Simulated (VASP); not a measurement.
# CuGeOs (P-6m2) in VASP: notebook, part 2 of 2

VASP 6.6.1.

## (3) Relaxation of the atoms, RPBE

Input file INCAR:

```
ALGO = Normal
EDIFF = 1E-6
EDIFFG = -0.005
ENCUT = 520
GGA = RP
IBRION = 2
ISIF = 2
ISMEAR = 1
LASPH = True
LCHARG = False
LREAL = False
LWAVE = False
NELM = 80
NSW = 60
PREC = Accurate
SIGMA = 0.1
```

Input file KPOINTS:

```
k-points
0
Gamma
  8 8 7
```

Input file POSCAR:

```
CuGeOs
1.0
    3.9088875200      0.0000000000      0.0000000000
   -1.9544437600      3.3851958900      0.0000000000
    0.0000000000      0.0000000000      3.6849647600
Cu Ge Os
1 1 1
Direct
    0.0000000000      0.0000000000      0.5000000000
    0.6666666700      0.3333333300      0.0000000000
    0.3333333300      0.6666666700      0.5000000000
```

Potentials or basis: VASP PAW PBE potentials, release 64 (Cu, Ge_d, Os).

Run with:

```bash
> cat potpaw_PBE.64/Cu/POTCAR potpaw_PBE.64/Ge_d/POTCAR potpaw_PBE.64/Os/POTCAR > POTCAR
> mpirun -np 1 vasp_std > vasp.out
```

OUTCAR:

```text
EDIFF = 1E-6
   EDIFFG = -0.005
   ENCUT = 520
   GGA = RP
   IBRION = 2
   ISIF = 2
   ISMEAR = 1
   LASPH = True
   LREAL = False
   NELM = 80
   NSW = 60
   PREC = Accurate

 ion  position               nearest neighbor table
   1  0.000  0.000  0.500-   3 2.26   3 2.26   3 2.26
   2  0.667  0.333  0.000-   3 2.91   3 2.91   3 2.91   3 2.91   3 2.91   3 2.91
   3  0.333  0.667  0.500-   1 2.26   1 2.26   1 2.26   2 2.91   2 2.91   2 2.91   2 2.91   2 2.91
                             2 2.91

  LATTYP: Found a hexagonal cell.
 ALAT       =     3.9088875200
 C/A-ratio  =     0.9427144529

  Lattice vectors:

 A1 = (   3.9088875200,   0.0000000000,   0.0000000000)
 A2 = (  -1.9544437600,   3.3851958900,   0.0000000000)
 A3 = (   0.0000000000,   0.0000000000,   3.6849647600)

Analysis of symmetry for initial positions (statically):
=====================================================================
 Subroutine PRICEL returns:
 Original cell was already a primitive cell.

 Routine SETGRP: Setting up the symmetry group for a
 hexagonal supercell.

 Subroutine GETGRP returns: Found 12 space group operations
 (whereof 12 operations were pure point group operations)
 out of a pool of 24 trial point group operations.

The static configuration has the point symmetry D_3h.

Analysis of symmetry for dynamics (positions and initial velocities):
=====================================================================
 Subroutine PRICEL returns:
 Original cell was already a primitive cell.

 Routine SETGRP: Setting up the symmetry group for a
 hexagonal supercell.

 Subroutine GETGRP returns: Found 12 space group operations
 (whereof 12 operations were pure point group operations)
 out of a pool of 24 trial point group operations.

The dynamic configuration has the point symmetry D_3h.

 Subroutine INISYM returns: Found 12 space group operations
 (whereof 12 operations are pure point group operations),
 and found     1 'primitive' translations

----------------------------------------------------------------------------------------

                                     Primitive cell

  volume of cell :      48.7607

  direct lattice vectors                    reciprocal lattice vectors
     3.908887520  0.000000000  0.000000000     0.255827264  0.147701940  0.000000000
    -1.954443760  3.385195890  0.000000000     0.000000000  0.295403880  0.000000000
     0.000000000  0.000000000  3.684964760     0.000000000  0.000000000  0.271373016

  length of vectors
     3.908887520  3.908887518  3.684964760     0.295403880  0.295403880  0.271373016

  position of ions in fractional coordinates (direct lattice)
     0.000000000  0.000000000  0.500000000
     0.666666670  0.333333330  0.000000000
     0.333333330  0.666666670  0.500000000

  ion indices of the primitive-cell ions
   primitive index   ion index
                 1           1
                 2           2
                 3           3

----------------------------------------------------------------------------------------

 KPOINTS: k-points

Automatic generation of k-mesh.
 Grid dimensions read from file:
 generate k-points for:    8    8    7

 Generating k-lattice:

  Cartesian coordinates                     Fractional coordinates (reciprocal lattice)
     0.031978408  0.018462742  0.000000000     0.125000000  0.000000000  0.000000000
     0.000000000  0.036925485  0.000000000     0.000000000  0.125000000  0.000000000
     0.000000000  0.000000000  0.038767574     0.000000000  0.000000000  0.142857143

  Length of vectors
     0.036925485  0.036925485  0.038767574

  Shift w.r.t. Gamma in fractional coordinates (k-lattice)
     0.000000000  0.000000000  0.000000000

 Subroutine IBZKPT returns following result:
 ===========================================

 Found     40 irreducible k-points:

 Following reciprocal coordinates:
            Coordinates               Weight
  0.000000  0.000000  0.000000      1.000000
  0.125000 -0.000000  0.000000      6.000000
  0.250000 -0.000000  0.000000      6.000000
  0.375000  0.000000  0.000000      6.000000
  0.500000 -0.000000  0.000000      3.000000
  0.125000  0.125000  0.000000      6.000000
[... 16 lines left out ...]
  0.250000 -0.000000  0.285714     12.000000
  0.375000  0.000000  0.285714     12.000000
 [... further k-points ...]
   k-points           NKPTS =     40   k-points in BZ     NKDIM =     40   number of bands    NBANDS=     20
   number of dos      NEDOS =    301   number of ions     NIONS =      3
   total plane-waves  NPLWV =  25200
   dimension x,y,z NGX =    30 NGY =   30 NGZ =   28
   dimension x,y,z NGXF=    60 NGYF=   60 NGZF=   56
   ions per type =               1   1   1
   NGX,Y,Z   is equivalent  to a cutoff of  12.76, 12.76, 12.63 a.u.
   NGXF,Y,Z  is equivalent  to a cutoff of  25.52, 25.52, 25.26 a.u.
 SYSTEM =  unknown system
   PREC   = accura    normal or accurate (medium, high low for compatibility)
   ISTART =      0    job   : 0-new  1-cont  2-samecut
   ICHARG =      2    charge: 1-file 2-atom 10-const
   ISPIN  =      1    spin polarized calculation?
   LNONCOLLINEAR =      F non collinear calculations
   LSORBIT =      F    spin-orbit coupling
   LASPH  =      T    aspherical Exc in radial PAW
   ENCUT  =  520.0 eV  38.22 Ry    6.18 a.u.   7.27  7.27  6.85*2*pi/ulx,y,z
   NELM   =     80;   NELMIN=  2; NELMDL= -5     # of ELM steps
   EDIFF  = 0.1E-05   stopping-criterion for ELM
   LREAL  =      F    real-space projection
   EDIFFG = -.5E-02   stopping-criterion for IOM
   NSW    =     60    number of steps for IOM
   IBRION =      2    ionic relax: 0-MD 1-quasi-New 2-CG
   NFREE  =      1    steps in history (QN), initial steepest desc. (CG)
   ISIF   =      2    stress and relaxation
   ISYM   =      2    0-nonsym 1-usesym 2-fastsym
   POTIM  = 0.5000    time-step for ionic-motion
   TEBEG  =    0.0;   TEEND  =   0.0 temperature during run
   PSTRESS=    0.0 pullay stress
   NELECT =      33.0000    total number of electrons
   NUPDOWN=      -1.0000    fix difference up-down
   EMIN   =  10.00;   EMAX   =-10.00  energy-range for DOS
   EFERMI =   0.00;   METHOD = LEGACY
   ISMEAR =     1;   SIGMA  =   0.10  broadening in eV -4-tet -1-fermi 0-gaus
   EFERMI_NEDOS =   21; number of points for ismear=-14 and -15
   IALGO  =     38    algorithm
   IMIX   =      4    mixing-type and parameters
     AMIX     =   0.40;   BMIX     =  1.00
     AMIX_MAG =   1.60;   BMIX_MAG =  1.00
  volume/ion in A,a.u.               =      16.25       109.68
  Fermi-wavevector in a.u.,A,eV,Ry     =   1.437329  2.716157 28.108456  2.065913
  Thomas-Fermi vector in A             =   2.556418
   LORBIT       =      0    0 simple, 1 ext, 2 COOP (PROOUT), +10 PAW based schemes
   GGA     = RP    functional components
   LHFCALC =     F    Hartree Fock is set to
   AEXX    =    0.0000 exact exchange contribution
   IVDW    =     0    specifies the selected vdW correction
   LEPSILON=     F    determine dielectric tensor
   LRPA    =     F    only Hartree local field effects (RPA)
 conjugate gradient relaxation of ions
 non-spin polarized calculation
 Methfessel and Paxton  Order N= 1 SIGMA  =   0.10
  energy-cutoff  :      520.00
  volume of cell :       48.76
 maximum number of plane-waves:      1352
 NGX is ok and might be reduce to    30
   NGX = 15   NGY = 15   NGZ = 13

 number of electron      33.0000005 magnetization

 Free energy of the ion-electron system (eV)
  ---------------------------------------------------
  ext. energy  EPLUGINS =         0.00000000
  ---------------------------------------------------
  free energy    TOTEN  =       -14.84151035 eV

  energy without entropy =      -14.83598186  energy(sigma->0) =      -14.83966752

 E-fermi :   6.9073     XC(G=0): -11.9101

 val. band max:        6.8944194406   @ k =   0.1250   0.1250   0.4286
 cond. band min:       6.9276148123   @ k =   0.3750   0.1250   0.4286
 fundamental gap:      0.0331953717
 Fermi energy:         6.9072650161

 k-point     1 :       0.0000    0.0000    0.0000
  band No.  band energies     occupation
      1     -18.0369      2.00000
      2     -18.0368      2.00000
      3     -18.0347      2.00000
      4     -18.0327      2.00000
      5     -18.0327      2.00000
      6      -4.3319      2.00000
[... 541 lines left out ...]
     19       8.9512      0.00000
     20       9.8417      0.00000

 [... further k-points ...]

------------------------ aborting loop because EDIFF is reached ----------------------------------------

  FORCE on cell =-STRESS in cart. coord.  units (eV):
  Direction    XX          YY          ZZ          XY          YZ          ZX
  --------------------------------------------------------------------------------------
  -------------------------------------------------------------------------------------
  Total        5.4389042      5.4389042     -4.8092075      0.0000000      0.0000000      0.0000000
  in kB      178.7111599    178.7111596   -158.0206273      0.0000000      0.0000000      0.0000000
  external PRESSURE =      66.4672307 kB  Pullay stress =       0.0000000 kB

 VOLUME and BASIS-vectors are now :
 -----------------------------------------------------------------------------
  energy-cutoff  :      520.00
  volume of cell :       48.76
      direct lattice vectors                 reciprocal lattice vectors
     3.908887520  0.000000000  0.000000000     0.255827264  0.147701940  0.000000000
    -1.954443760  3.385195890  0.000000000     0.000000000  0.295403880  0.000000000
     0.000000000  0.000000000  3.684964760     0.000000000  0.000000000  0.271373016

 POSITION                                       TOTAL-FORCE (eV/Angst)
 -----------------------------------------------------------------------------------
      0.00000      0.00000      1.84248        -0.000000      0.000000      0.000000
      1.95444      1.12840      0.00000         0.000000     -0.000000      0.000000
     -0.00000      2.25680      1.84248        -0.000000     -0.000000      0.000000
 -----------------------------------------------------------------------------------
    total drift:                               -0.000008      0.000005      0.000000

  FREE ENERGIE OF THE ION-ELECTRON SYSTEM (eV)
  ---------------------------------------------------
  free  energy   TOTEN  =       -14.8415103465 eV

  energy  without entropy=      -14.8359818634  energy(sigma->0) =      -14.83966752

 reached required accuracy - stopping structural energy minimisation
```

CONTCAR:

```text
CuGeOs
   1.00000000000000
     3.9088875199999999    0.0000000000000000    0.0000000000000000
    -1.9544437600000000    3.3851958899999999    0.0000000000000000
     0.0000000000000000    0.0000000000000000    3.6849647600000002
  Cu              Ge              Os
     1     1     1
Direct
     0.0000000000000000    0.0000000000000000    0.5000000000000000
     0.6666666699999979    0.3333333300000021    0.0000000000000000
     0.3333333300000021    0.6666666699999979    0.5000000000000000

  0.00000000E+00  0.00000000E+00  0.00000000E+00
  0.00000000E+00  0.00000000E+00  0.00000000E+00
  0.00000000E+00  0.00000000E+00  0.00000000E+00
```

Wall time 26 s (1 thread of Intel Xeon 6975P-C (Granite Rapids), shared host); peak memory 0.18 GiB.

What came out:

* Free energy: -14.8415 eV
* Pressure after relaxing: 6.6 GPa
* Band gap on the k mesh: none (metal or under the smearing width)

Final structure:
```
Cu Ge Os
1.0
     3.90889    0.00000    0.00000
    -1.95444    3.38520    0.00000
     0.00000    0.00000    3.68496
Cu Ge Os
1 1 1
Cartesian
  0.0000 0.0000 1.8425
  1.9544 1.1284 0.0000
  0.0000 2.2568 1.8425
```

Caveat: the relaxation stopped at its first step, so nothing moved; the PAW data sets were made with another functional, which shifts forces and pressure a little. Spin-orbit coupling is left out, which matters for the levels of Os.

## (4) For comparison

An earlier run on the cell as given: functional PBE; potentials or basis VASP PAW PBE potentials, release 64 (Cu, Ge_d, Os); cutoff 520 eV; k mesh 8 × 8 × 7; occupations fermi-dirac, width 0.05 eV; no spin polarisation.

* Pressure: 3.8 GPa
* Band gap on the k mesh: none (metal or under the smearing width)

## (5) The runs side by side

| task | level | cell | cutoff (eV) | smearing | gap on the mesh (eV) | pressure (GPa) |
| --- | --- | --- | --- | --- | --- | --- |
| relaxation of cell and atoms | PBE | relaxed | 600 | methfessel-paxton 0.1 eV | none | -0.1 |
| relaxation of the atoms | RPBE | atoms relaxed | 520 | methfessel-paxton 0.1 eV | none | 6.6 |
| single point | PBE | as given | 520 | fermi-dirac 0.05 eV | none | 3.8 |

Alike in all rows: potentials or basis VASP PAW PBE potentials, release 64 (Cu, Ge_d, Os); no spin polarisation; k mesh 8 × 8 × 7.

Caveats: the relaxation stopped at its first step, so nothing moved (some runs); the PAW data sets were made with another functional, which shifts forces and pressure a little (some runs).

Total energies depend on the potentials used, so only differences within one code and one set of settings carry meaning.
